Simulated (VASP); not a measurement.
# SrNi2As2 (I4/mmm) in VASP: notebook

Runs on SrNi2As2. Level: PBEsol. Tasks: single point.

All numbers are computed with VASP 6.6.1; they aren't measurements. Logs are shortened: lines on timing, memory, paths and dates and some standing lists are left out, and cuts for length are marked.

**1. The cell of the first run**

The structure is tetragonal, space group I4/mmm (No. 139). The conventional cell has a = 4.148 Å, b = 4.148 Å, c = 10.231 Å, α = 90.00°, β = 90.00°, γ = 90.00°. Sr (site symmetry 4/mmm) has 10 As at 3.25 to 3.71 Å and 8 Ni at 3.29 Å and 4 Sr at 4.15 Å within 4.3 Å. Ni (site symmetry -4m2) has 4 As at 2.37 Å and 4 Ni at 2.93 Å within 3.1 Å. Within 3.1 Å of As (site symmetry 4mm) lie 4 Ni at 2.37 Å and 1 As at 2.81 Å.

**2. Single point, PBEsol**

Input file INCAR:

```
SYSTEM = SrNi2As2
  PREC = Accurate
  ENCUT = 520
  EDIFF = 1E-6
  ISMEAR = 0
  SIGMA = 0.1
  LREAL = .FALSE.
  LASPH = .TRUE.
  NELM = 60
  ALGO = Normal
  ISIF = 2
  LWAVE = .FALSE.
  LCHARG = .FALSE.
  GGA = PS
  NBANDS = 28
```

Input file KPOINTS:

```
regular mesh
0
G
  6 6 6
  0 0 0
```

Input file POSCAR:

```
SrNi2As2
1.0
   -2.0741500000      2.0741500000      5.1155000000
    2.0741500000     -2.0741500000      5.1155000000
    2.0741500000      2.0741500000     -5.1155000000
Sr Ni As
1 2 2
Direct
    0.0000000000      0.0000000000      0.0000000000
    0.7500000000      0.2500000000      0.5000000000
    0.2500000000      0.7500000000      0.5000000000
    0.3624400000      0.3624400000      0.0000000000
    0.6375600000      0.6375600000      0.0000000000
```

Potentials or basis: VASP PAW PBE potentials, release 64 (Sr_sv, Ni, As).

Launch:

```console
> cat potpaw_PBE.64/Sr_sv/POTCAR potpaw_PBE.64/Ni/POTCAR potpaw_PBE.64/As/POTCAR > POTCAR
> mpirun -np 1 vasp_std > vasp.out
```

OUTCAR:

```text
SYSTEM = SrNi2As2
   PREC = Accurate
   ENCUT = 520
   EDIFF = 1E-6
   ISMEAR = 0
   LREAL = .FALSE.
   LASPH = .TRUE.
   NELM = 60
   ISIF = 2
   GGA = PS

 ion  position               nearest neighbor table
   1  0.000  0.000  0.000-   5 3.25   5 3.25   5 3.25   4 3.25   5 3.25   4 3.25   4 3.25   4 3.25
                             2 3.29   3 3.29   2 3.29   3 3.29   2 3.29   2 3.29   3 3.29   3 3.29
   2  0.750  0.250  0.500-   5 2.37   4 2.37   4 2.37   5 2.37   3 2.93   3 2.93   3 2.93   3 2.93
                             1 3.29   1 3.29   1 3.29   1 3.29
   3  0.250  0.750  0.500-   5 2.37   4 2.37   4 2.37   5 2.37   2 2.93   2 2.93   2 2.93   2 2.93
                             1 3.29   1 3.29   1 3.29   1 3.29
   4  0.362  0.362  0.000-   2 2.37   3 2.37   3 2.37   2 2.37   5 2.81   1 3.25   1 3.25   1 3.25
                             1 3.25   1 3.71
   5  0.638  0.638  0.000-   2 2.37   3 2.37   3 2.37   2 2.37   4 2.81   1 3.25   1 3.25   1 3.25
                             1 3.25   1 3.71

  LATTYP: Found a body centered tetragonal cell.
 ALAT       =     4.1483000000
 C/A-ratio  =     2.4663115011

  Lattice vectors:

 A1 = (  -2.0741500000,   2.0741500000,   5.1155000000)
 A2 = (   2.0741500000,  -2.0741500000,   5.1155000000)
 A3 = (   2.0741500000,   2.0741500000,  -5.1155000000)

Analysis of symmetry for initial positions (statically):
=====================================================================
 Subroutine PRICEL returns:
 Original cell was already a primitive cell.

 Routine SETGRP: Setting up the symmetry group for a
 body centered tetragonal supercell.

 Subroutine GETGRP returns: Found 16 space group operations
 (whereof 16 operations were pure point group operations)
 out of a pool of 16 trial point group operations.

The static configuration has the point symmetry D_4h.

Analysis of symmetry for dynamics (positions and initial velocities):
=====================================================================
 Subroutine PRICEL returns:
 Original cell was already a primitive cell.

 Routine SETGRP: Setting up the symmetry group for a
 body centered tetragonal supercell.

 Subroutine GETGRP returns: Found 16 space group operations
 (whereof 16 operations were pure point group operations)
 out of a pool of 16 trial point group operations.

The dynamic configuration has the point symmetry D_4h.

 Subroutine INISYM returns: Found 16 space group operations
 (whereof 16 operations are pure point group operations),
 and found     1 'primitive' translations

----------------------------------------------------------------------------------------

                                     Primitive cell

  volume of cell :      88.0295

  direct lattice vectors                    reciprocal lattice vectors
    -2.074150000  2.074150000  5.115500000     0.000000000  0.241062604  0.097742156
     2.074150000 -2.074150000  5.115500000     0.241062604  0.000000000  0.097742156
     2.074150000  2.074150000 -5.115500000     0.241062604  0.241062604  0.000000000

  length of vectors
     5.896824289  5.896824289  5.896824289     0.260124409  0.260124409  0.340914004

  position of ions in fractional coordinates (direct lattice)
     0.000000000  0.000000000  0.000000000
     0.750000000  0.250000000  0.500000000
     0.250000000  0.750000000  0.500000000
     0.362440000  0.362440000  0.000000000
     0.637560000  0.637560000  0.000000000

  ion indices of the primitive-cell ions
   primitive index   ion index
                 1           1
                 2           2
                 3           3
                 4           4
                 5           5

----------------------------------------------------------------------------------------

 KPOINTS: regular mesh

Automatic generation of k-mesh.
 Grid dimensions read from file:
 generate k-points for:    6    6    6

 Generating k-lattice:

  Cartesian coordinates                     Fractional coordinates (reciprocal lattice)
     0.000000000  0.040177101  0.016290359     0.166666667  0.000000000  0.000000000
     0.040177101  0.000000000  0.016290359     0.000000000  0.166666667  0.000000000
     0.040177101  0.040177101  0.000000000     0.000000000  0.000000000  0.166666667

  Length of vectors
     0.043354068  0.043354068  0.056819001

  Shift w.r.t. Gamma in fractional coordinates (k-lattice)
     0.000000000  0.000000000  0.000000000

 Subroutine IBZKPT returns following result:
 ===========================================

 Found     30 irreducible k-points:

 Following reciprocal coordinates:
            Coordinates               Weight
  0.000000  0.000000  0.000000      1.000000
  0.166667 -0.000000  0.000000      8.000000
  0.333333 -0.000000  0.000000      8.000000
  0.500000 -0.000000  0.000000      4.000000
  0.166667  0.166667  0.000000      8.000000
  0.333333  0.166667  0.000000     16.000000
[... 16 lines left out ...]
 -0.333333 -0.333333  0.166667      8.000000
 -0.166667 -0.333333  0.166667      8.000000
 [... further k-points ...]
   k-points           NKPTS =     30   k-points in BZ     NKDIM =     30   number of bands    NBANDS=     28
   number of dos      NEDOS =    301   number of ions     NIONS =      5
   total plane-waves  NPLWV = 110592
   dimension x,y,z NGX =    48 NGY =   48 NGZ =   48
   dimension x,y,z NGXF=    96 NGYF=   96 NGZF=   96
   ions per type =               1   2   2
   NGX,Y,Z   is equivalent  to a cutoff of  13.53, 13.53, 13.53 a.u.
   NGXF,Y,Z  is equivalent  to a cutoff of  27.06, 27.06, 27.06 a.u.
 SYSTEM =  SrNi2As2
   PREC   = accura    normal or accurate (medium, high low for compatibility)
   ISTART =      0    job   : 0-new  1-cont  2-samecut
   ICHARG =      2    charge: 1-file 2-atom 10-const
   ISPIN  =      1    spin polarized calculation?
   LNONCOLLINEAR =      F non collinear calculations
   LSORBIT =      F    spin-orbit coupling
   LASPH  =      T    aspherical Exc in radial PAW
   ENCUT  =  520.0 eV  38.22 Ry    6.18 a.u.  10.96 10.96 10.96*2*pi/ulx,y,z
   NELM   =     60;   NELMIN=  2; NELMDL= -5     # of ELM steps
   EDIFF  = 0.1E-05   stopping-criterion for ELM
   LREAL  =      F    real-space projection
   EDIFFG = 0.1E-04   stopping-criterion for IOM
   NSW    =      0    number of steps for IOM
   IBRION =     -1    ionic relax: 0-MD 1-quasi-New 2-CG
   NFREE  =      0    steps in history (QN), initial steepest desc. (CG)
   ISIF   =      2    stress and relaxation
   ISYM   =      2    0-nonsym 1-usesym 2-fastsym
   POTIM  = 0.5000    time-step for ionic-motion
   TEBEG  =    0.0;   TEEND  =   0.0 temperature during run
   PSTRESS=    0.0 pullay stress
   NELECT =      40.0000    total number of electrons
   NUPDOWN=      -1.0000    fix difference up-down
   EMIN   =  10.00;   EMAX   =-10.00  energy-range for DOS
   EFERMI =   0.00;   METHOD = LEGACY
   ISMEAR =     0;   SIGMA  =   0.10  broadening in eV -4-tet -1-fermi 0-gaus
   EFERMI_NEDOS =   21; number of points for ismear=-14 and -15
   IALGO  =     38    algorithm
   IMIX   =      4    mixing-type and parameters
     AMIX     =   0.40;   BMIX     =  1.00
     AMIX_MAG =   1.60;   BMIX_MAG =  1.00
  volume/ion in A,a.u.               =      17.61       118.81
  Fermi-wavevector in a.u.,A,eV,Ry     =   1.258593  2.378396 21.552400  1.584057
  Thomas-Fermi vector in A             =   2.392195
   LORBIT       =      0    0 simple, 1 ext, 2 COOP (PROOUT), +10 PAW based schemes
   GGA     = PS    functional components
   LHFCALC =     F    Hartree Fock is set to
   AEXX    =    0.0000 exact exchange contribution
   IVDW    =     0    specifies the selected vdW correction
   LEPSILON=     F    determine dielectric tensor
   LRPA    =     F    only Hartree local field effects (RPA)
 non-spin polarized calculation
 Gauss-broadening in eV      SIGMA  =   0.10
  energy-cutoff  :      520.00
  volume of cell :       88.03
 maximum number of plane-waves:      2383
 NGX is ok and might be reduce to    48
   NGX = 21   NGY = 21   NGZ = 21

 number of electron      40.0000005 magnetization

 Free energy of the ion-electron system (eV)
  ---------------------------------------------------
  ext. energy  EPLUGINS =         0.00000000
  ---------------------------------------------------
  free energy    TOTEN  =       -27.82446896 eV

  energy without entropy =      -27.79908599  energy(sigma->0) =      -27.81177748

 E-fermi :   6.1874     XC(G=0): -11.0683

 val. band max:        6.1527359883   @ k =  -0.3333   0.1667  -0.0000
 cond. band min:       6.1970518930   @ k =   0.1667   0.1667   0.0000
 fundamental gap:      0.0443159047
 Fermi energy:         6.1874150811

 k-point     1 :       0.0000    0.0000    0.0000
  band No.  band energies     occupation
      1     -28.6169      2.00000
      2     -10.7637      2.00000
      3     -10.6997      2.00000
      4     -10.6997      2.00000
      5      -6.7756      2.00000
      6      -4.0979      2.00000
[... 20 lines left out ...]
     27      11.7630      0.00000
     28      12.0851      0.00000

 k-point     2 :       0.1667   -0.0000    0.0000
  band No.  band energies     occupation
      1     -28.6145      2.00000
      2     -10.7786      2.00000
      3     -10.7568      2.00000
      4     -10.6927      2.00000
      5      -6.5352      2.00000
      6      -4.2284      2.00000
[... 20 lines left out ...]
     27      11.3537      0.00000
     28      11.6582      0.00000

 k-point     3 :       0.3333   -0.0000    0.0000
  band No.  band energies     occupation
      1     -28.6096      2.00000
      2     -10.9195      2.00000
      3     -10.7461      2.00000
      4     -10.6788      2.00000
      5      -5.9665      2.00000
      6      -4.5535      2.00000
[... 20 lines left out ...]
     27      11.5359      0.00000
     28      12.0604      0.00000

 k-point     4 :       0.5000   -0.0000    0.0000
  band No.  band energies     occupation
      1     -28.6072      2.00000
      2     -10.9853      2.00000
      3     -10.7394      2.00000
      4     -10.6718      2.00000
      5      -5.5434      2.00000
      6      -4.8397      2.00000
[... 20 lines left out ...]
     27      11.8794      0.00000
     28      12.2130      0.00000

 k-point     5 :       0.1667    0.1667    0.0000
  band No.  band energies     occupation
      1     -28.6121      2.00000
      2     -10.7885      2.00000
      3     -10.7542      2.00000
      4     -10.7433      2.00000
      5      -6.2715      2.00000
      6      -4.4127      2.00000
[... 20 lines left out ...]
     27      11.4166      0.00000
     28      12.0187      0.00000

 k-point     6 :       0.3333    0.1667    0.0000
  band No.  band energies     occupation
      1     -28.6073      2.00000
      2     -10.8977      2.00000
      3     -10.7460      2.00000
      4     -10.7333      2.00000
      5      -5.7717      2.00000
      6      -4.6621      2.00000
[... 463 lines left out ...]
      5      -5.4804      2.00000
      6      -5.0193      2.00000
[... 20 lines left out ...]
     27      11.1027      0.00000
     28      11.7692      0.00000

 k-point    22 :      -0.1667    0.5000    0.1667
  band No.  band energies     occupation
      1     -28.6095      2.00000
      2     -10.9172      2.00000
      3     -10.7646      2.00000
      4     -10.6791      2.00000
      5      -5.6940      2.00000
      6      -4.9053      2.00000
[... 20 lines left out ...]
     27      10.9116      0.00000
     28      11.0984      0.00000

 k-point    23 :      -0.3333   -0.3333    0.1667
  band No.  band energies     occupation
      1     -28.6119      2.00000
      2     -10.7978      2.00000
      3     -10.7700      2.00000
      4     -10.7450      2.00000
      5      -5.9284      2.00000
      6      -4.9022      2.00000
[... 20 lines left out ...]
     27      11.3765      0.00000
     28      11.4318      0.00000

 k-point    24 :      -0.1667   -0.3333    0.1667
  band No.  band energies     occupation
      1     -28.6143      2.00000
      2     -10.7967      2.00000
      3     -10.7676      2.00000
      4     -10.6932      2.00000
      5      -6.2716      2.00000
      6      -4.6540      2.00000
[... 20 lines left out ...]
     27      10.9253      0.00000
     28      11.3077      0.00000

 [... further k-points ...]
[... 5 lines left out ...]
  --------------------------------------------------------------------------------------
  -------------------------------------------------------------------------------------
  Total       -1.4239228     -1.4239228     -1.1155454      0.0000000      0.0000000      0.0000000
  in kB      -25.9160398    -25.9160398    -20.3034302      0.0000000      0.0000000      0.0000000
  external PRESSURE =     -24.0451699 kB  Pullay stress =       0.0000000 kB

 VOLUME and BASIS-vectors are now :
 -----------------------------------------------------------------------------
  energy-cutoff  :      520.00
  volume of cell :       88.03
      direct lattice vectors                 reciprocal lattice vectors
    -2.074150000  2.074150000  5.115500000     0.000000000  0.241062604  0.097742156
     2.074150000 -2.074150000  5.115500000     0.241062604  0.000000000  0.097742156
     2.074150000  2.074150000 -5.115500000     0.241062604  0.241062604  0.000000000

 POSITION                                       TOTAL-FORCE (eV/Angst)
 -----------------------------------------------------------------------------------
      0.00000      0.00000      0.00000        -0.000000     -0.000000     -0.000000
     -0.00000      2.07415      2.55775        -0.000000     -0.000000     -0.000000
      2.07415     -0.00000      2.55775        -0.000000     -0.000000     -0.000000
      0.00000      0.00000      3.70812         0.000000      0.000000     -0.146736
      0.00000      0.00000      6.52288        -0.000000     -0.000000      0.146736
 -----------------------------------------------------------------------------------
    total drift:                                0.000000     -0.000000      0.000000

  FREE ENERGIE OF THE ION-ELECTRON SYSTEM (eV)
  ---------------------------------------------------
  free  energy   TOTEN  =       -27.8244689606 eV

  energy  without entropy=      -27.7990859947  energy(sigma->0) =      -27.81177748
```

It took 2.1 min on 1 thread of Intel Xeon 6975P-C (Granite Rapids), shared host; peak memory 0.36 GiB.

What came out:

* Free energy: -27.8245 eV
* Pressure: -2.4 GPa
* Largest force: 0.147 eV/Å
* Band gap on the k mesh: zero (bands 20 and 21 overlap by 1.52 eV)

Forces on the atoms (eV/Å):
```
Sr   0.000  0.000  0.000
Ni   0.000  0.000  0.000
Ni   0.000  0.000  0.000
As   0.000  0.000 -0.147
As   0.000  0.000  0.147
```

Levels at points of the mesh, in eV from the Fermi level:
```csv
k point,band 17,band 18,band 19,band 20,band 21,band 22,band 23,band 24
"(0.00, 0.00, 0.00)",-1.25,-1.25,-0.82,0.65,1.03,1.03,2.76,2.93
"(0.50, 0.00, 0.00)",-1.63,-1.30,-0.13,0.49,0.91,0.97,2.50,3.26
"(0.50, 0.50, 0.00)",-1.50,-1.30,-1.27,-0.69,-0.64,0.21,3.84,4.42
"(0.50, 0.50, 0.50)",-1.10,-0.82,0.28,0.36,0.89,2.00,2.01,2.01
```

Caveat: the PAW data sets were made with another functional, which shifts forces and pressure a little. Spin polarisation is off, so any magnetic state and its effect on volume and gap are missing.

**3. Single point, PBEsol**

This run uses another cell than the first one, of 17.12 Å³/atom.

Input file INCAR:

```
SYSTEM = SrNi2As2
PREC = Accurate
ENCUT = 520
EDIFF = 1E-7
ISMEAR = 0
SIGMA = 0.1
LREAL = .FALSE.
LASPH = .TRUE.
NELM = 60
ALGO = Fast
ISIF = 2
LWAVE = .FALSE.
LCHARG = .FALSE.
GGA = PS
NBANDS = 28
```

Input file KPOINTS:

```
Automatic mesh
0
G
  12 12 12
  0 0 0
```

Input file POSCAR:

```
SrNi2As2
1.0
   -2.0560678835      2.0560678835      5.0631633800
    2.0560678835     -2.0560678835      5.0631633800
    2.0560678835      2.0560678835     -5.0631633800
Sr Ni As
1 2 2
Direct
    0.0000000000      0.0000000000      0.0000000000
    0.7500000000      0.2500000000      0.5000000000
    0.2500000000      0.7500000000      0.5000000000
    0.3620363076      0.3620363076      0.0000000000
    0.6379636924      0.6379636924      0.0000000000
```

Potentials or basis: VASP PAW PBE potentials, release 64 (Sr_sv, Ni, As).

Launch:

```console
> cat potpaw_PBE.64/Sr_sv/POTCAR potpaw_PBE.64/Ni/POTCAR potpaw_PBE.64/As/POTCAR > POTCAR
> mpirun -np 1 vasp_std > vasp.out
```

It took 19 min on 1 thread of Intel Xeon 6975P-C (Granite Rapids), shared host; peak memory 0.63 GiB.

It converged, with:

| Quantity | Value |
| --- | --- |
| Free energy | -27.8640 eV |
| Pressure | 0.4 GPa |
| Largest force | 0.026 eV/Å |
| Band gap on the k mesh | zero (bands 20 and 21 overlap by 1.80 eV) |

Forces in eV/Å, atoms in the order of the input:
```
Sr   0.000  0.000  0.000
Ni   0.000  0.000  0.000
Ni   0.000  0.000  0.000
As   0.000  0.000  0.026
As   0.000  0.000 -0.026
```

Stress tensor (GPa, compression positive):
```
0.48 0.00 0.00
0.00 0.48 0.00
0.00 0.00 0.34
```

Levels at points of the mesh, in eV from the Fermi level:
```tsv
k point	band 17	band 18	band 19	band 20	band 21	band 22	band 23	band 24
(0.00, 0.00, 0.00)	-1.33	-1.33	-0.87	0.57	1.06	1.06	2.94	2.97
(0.50, 0.00, 0.00)	-1.71	-1.36	-0.16	0.50	0.92	0.98	2.54	3.32
(0.50, 0.50, 0.00)	-1.58	-1.35	-1.34	-0.73	-0.68	0.24	3.96	4.49
(0.50, 0.50, 0.50)	-1.17	-0.87	0.28	0.44	0.86	2.06	2.07	2.07
```

Caveat: the PAW data sets were made with another functional, which shifts forces and pressure a little. Spin polarisation is off, so any magnetic state and its effect on volume and gap are missing.

The gap in the log of VASP goes by the Fermi energy; the results here count the filled bands.